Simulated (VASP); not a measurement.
All values below come from LDA (Ceperley-Alder, Perdew-Zunger), VASP's LDA PAW potentials (set 64) (plane waves; VASP 6.6.1). For the first row: Settings: 400 eV cut-off, 14×14×9 Γ-centred mesh, tetrahedra with Blöchl corrections, potentials Mg Zr_sv.

| system | energy (eV/atom) |
|---|---|
| MgZr (space group P4/mmm) | -5.5279 |
| Mg (hcp) | -1.8102 |
| Zr (hcp) | -9.2910 |

The references are the elements' solids at the same level; no temperature or zero-point terms are added. The MgZr cell is a hypothetical ordered structure, relaxed within its tetragonal symmetry; it is mechanically unstable at this level (C11 < C12).

Task: What is the formation energy per atom of MgZr?

Result: The references average (1×(-1.8102) + 1×(-9.2910))/2 = -5.5506 eV, so the formation energy is -5.5279 − (-5.5506) = 0.023 eV/atom.
